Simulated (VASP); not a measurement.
All values below come from PBEsol GGA, VASP's PBE PAW potentials (set 64) (plane waves; VASP).

VASP ran on this input.

INCAR:
```
SYSTEM = BeCl2
PREC = Accurate
ENCUT = 400
EDIFF = 1E-7
NELM = 100
ALGO = Normal
LREAL = .FALSE.
LASPH = .TRUE.
ISMEAR = -5
GGA = PS
LWAVE = .FALSE.
LCHARG = .TRUE.
LORBIT = 11
NEDOS = 601
ISIF = 2
LEFG = .TRUE.
```

KPOINTS:
```
kpoints
0
gamma
7 7 7
```

File POSCAR:
```
BeCl2
1
   -2.8240434554     5.2421835516     2.5952094808
    2.8240434554    -5.2421835516     2.5952094808
    2.8240434554     5.2421835516    -2.5952094808
Be Cl
2 4
Direct
  0.2500000000   0.2500000000   0.0000000000
  0.7500000000   0.7500000000   0.0000000000
  0.6043793576   0.3052064121   0.9095857697
  0.3956206424   0.6947935879   0.0904142303
  0.8956206424   0.8052064121   0.7008270545
  0.1043793576   0.1947935879   0.2991729455
```

POTCAR, in this order: Be Cl (PBE.64 set). Program: vasp_std.

Output of the run:

### OUTCAR
```
 ion  position               nearest neighbor table
   1  0.250  0.250  0.000-   6 2.02   5 2.02   3 2.02   4 2.02
   2  0.750  0.750  0.000-   5 2.02   6 2.02   3 2.02   4 2.02
   3  0.604  0.305  0.910-   1 2.02   2 2.02
   4  0.396  0.695  0.090-   1 2.02   2 2.02
   5  0.896  0.805  0.701-   2 2.02   1 2.02
   6  0.104  0.195  0.299-   1 2.02   2 2.02
  LATTYP: Found a body centered orthorhombic cell.
 ALAT       =     5.1904189616
 B/A-ratio  =     1.0881755312
 C/A-ratio  =     2.0199462087
 Subroutine PRICEL returns:
 Original cell was already a primitive cell.
 Subroutine GETGRP returns: Found  8 space group operations
The static configuration has the point symmetry C_2h.
 The point group associated with its full space group is D_2h.
The dynamic configuration has the point symmetry C_2h.
 Subroutine INISYM returns: Found  8 space group operations
 Subroutine IBZKPT returns following result:
 Found     64 irreducible k-points:

 Following reciprocal coordinates:
            Coordinates               Weight
  0.000000  0.000000  0.000000      1.000000
  0.142857  0.000000 -0.000000      4.000000
  0.285714  0.000000 -0.000000      4.000000
  0.428571  0.000000 -0.000000      4.000000
  0.000000  0.142857  0.000000      4.000000
  0.142857  0.142857 -0.000000      8.000000
  0.285714  0.142857  0.000000      8.000000
  0.428571  0.142857 -0.000000      8.000000
 -0.428571  0.142857  0.000000      8.000000
 -0.285714  0.142857  0.000000      8.000000
 -0.142857  0.142857  0.000000      4.000000
  0.000000  0.285714  0.000000      4.000000
  0.142857  0.285714  0.000000      8.000000
  0.285714  0.285714  0.000000      8.000000
  0.428571  0.285714  0.000000      8.000000
 -0.428571  0.285714  0.000000      8.000000
 -0.285714  0.285714  0.000000      4.000000
...
```

### OSZICAR
```
       N       E                     dE             d eps       ncg     rms          rms(c)
DAV:   1     0.198385383301E+03    0.19839E+03   -0.11692E+04  2560   0.108E+03
DAV:   2    -0.761804912121E+01   -0.20600E+03   -0.20048E+03  3768   0.228E+02
DAV:   3    -0.246027613868E+02   -0.16985E+02   -0.16940E+02  3072   0.791E+01
DAV:   4    -0.249229882418E+02   -0.32023E+00   -0.31958E+00  3120   0.131E+01
DAV:   5    -0.249324593903E+02   -0.94711E-02   -0.94659E-02  3056   0.225E+00    0.104E+01
DAV:   6    -0.245415933887E+02    0.39087E+00   -0.78757E-01  3032   0.493E+00    0.510E+00
DAV:   7    -0.244951525699E+02    0.46441E-01   -0.48763E-01  3044   0.378E+00    0.200E+00
DAV:   8    -0.245008198395E+02   -0.56673E-02   -0.27686E-02  3040   0.120E+00    0.951E-01
DAV:   9    -0.245015660633E+02   -0.74622E-03   -0.32202E-03  3132   0.371E-01    0.305E-01
DAV:  10    -0.245019259967E+02   -0.35993E-03   -0.15158E-03  3168   0.234E-01    0.436E-02
DAV:  11    -0.245020320581E+02   -0.10606E-03   -0.93314E-05  3068   0.588E-02    0.339E-02
DAV:  12    -0.245020790304E+02   -0.46972E-04   -0.37583E-05  3000   0.385E-02    0.169E-02
DAV:  13    -0.245020825177E+02   -0.34873E-05   -0.77624E-06  3060   0.166E-02    0.488E-03
DAV:  14    -0.245020830925E+02   -0.57482E-06   -0.18473E-06  3052   0.712E-03    0.509E-03
DAV:  15    -0.245020829065E+02    0.18603E-06   -0.29364E-07  2508   0.314E-03    0.207E-03
DAV:  16    -0.245020829639E+02   -0.57453E-07   -0.24053E-08  2020   0.935E-04
   1 F= -.24502083E+02 E0= -.24502083E+02  d E =0.000000E+00
```

File OUTCAR:
```
------------------------ aborting loop because EDIFF is reached ----------------------------------------
  FORCE on cell =-STRESS in cart. coord.  units (eV):
  Direction    XX          YY          ZZ          XY          YZ          ZX
  --------------------------------------------------------------------------------------
  Total       -0.0637979     -0.0063902      0.0082331      0.0000000      0.0000000      0.0000000
  in kB       -0.6651217     -0.0666212      0.0858336      0.0000000      0.0000000      0.0000000
  external PRESSURE =      -0.2153031 kB  Pullay stress =       0.0000000 kB
  volume of cell :      153.68
      direct lattice vectors                 reciprocal lattice vectors
    -2.824043455  5.242183552  2.595209481     0.000000000  0.095380102  0.192662675
     2.824043455 -5.242183552  2.595209481     0.177051100  0.000000000  0.192662675
     2.824043455  5.242183552 -2.595209481     0.177051100  0.095380102  0.000000000
  FREE ENERGIE OF THE ION-ELECTRON SYSTEM (eV)
  ---------------------------------------------------
  free  energy   TOTEN  =       -24.5020829639 eV

  energy  without entropy=      -24.5020829639  energy(sigma->0) =      -24.50208296

 total charge

# of ion       s       p       d       tot
------------------------------------------
    1        0.373   0.644   0.000   1.017
    2        0.373   0.644   0.000   1.017
    3        1.588   3.556   0.000   5.143
    4        1.588   3.556   0.000   5.143
    5        1.588   3.556   0.000   5.143
    6        1.588   3.556   0.000   5.143
--------------------------------------------------
tot          7.097  15.511   0.000  22.608

 Electric field gradients after diagonalization (V/A^2)
 (convention: |V_zz| > |V_xx| > |V_yy|)
----------------------------------------------------------------------
 ion       V_xx      V_yy      V_zz     asymmetry (V_yy - V_xx)/ V_zz
----------------------------------------------------------------------
   1       0.385     0.308    -0.693       0.110
   2       0.385     0.308    -0.693       0.110
   3      50.124    49.849   -99.973       0.003
   4      50.124    49.849   -99.973       0.003
   5      50.123    49.849   -99.972       0.003
   6      50.123    49.849   -99.972       0.003
```
(Selected blocks of OUTCAR.)

### OUTCAR
```
 val. band max:       -1.6198688105   @ k =  -0.2857   0.2857   0.2857

 cond. band min:       4.6920440021   @ k =   0.0000   0.0000   0.0000


 Fermi energy:        -1.6191223387

 k-point     1 :       0.0000    0.0000    0.0000
  band No.  band energies     occupation
      1     -15.7725      2.00000
      2     -14.9250      2.00000
      3     -14.7060      2.00000
      4     -14.6896      2.00000
      5      -5.3408      2.00000
      6      -5.1845      2.00000
      7      -5.0166      2.00000
      8      -3.9069      2.00000
      9      -3.7850      2.00000
     10      -3.3814      2.00000
     11      -3.2871      2.00000
     12      -3.0564      2.00000
     13      -2.2592      2.00000
     14      -2.0530      2.00000
     15      -2.0434      2.00000
     16      -1.8019      2.00000
     17       4.6920      0.00000
     18       5.1538      0.00000
     19       6.3410      0.00000
     20       6.9760      0.00000

 k-point     2 :       0.1429    0.0000   -0.0000
  band No.  band energies     occupation
      1     -15.7321      2.00000
      2     -14.9680      2.00000
      3     -14.7081      2.00000
      4     -14.6933      2.00000
      5      -5.3456      2.00000
      6      -5.3265      2.00000
      7      -4.7234      2.00000
      8      -4.1420      2.00000
      9      -4.0153      2.00000
     10      -3.1592      2.00000
     11      -3.0272      2.00000
     12      -2.9860      2.00000
     13      -2.4389      2.00000
     14      -2.0505      2.00000
     15      -2.0491      2.00000
     16      -1.8716      2.00000
     17       4.9788      0.00000
     18       5.3620      0.00000
     19       6.2948      0.00000
     20       6.5685      0.00000

 k-point     3 :       0.2857    0.0000   -0.0000
  band No.  band energies     occupation
      1     -15.6179      2.00000
      2     -15.0882      2.00000
      3     -14.7125      2.00000
      4     -14.7020      2.00000
      5      -5.4171      2.00000
...
```

Without a dispersion term in the relaxation, distances and binding between the weakly bound layers, chains or molecules are unreliable, and so is what depends on them.

The structure comes from a computed database's BeCl2 entry (Ibam), a phase known from measurement. It was relaxed first, which changed the volume by +10 %.
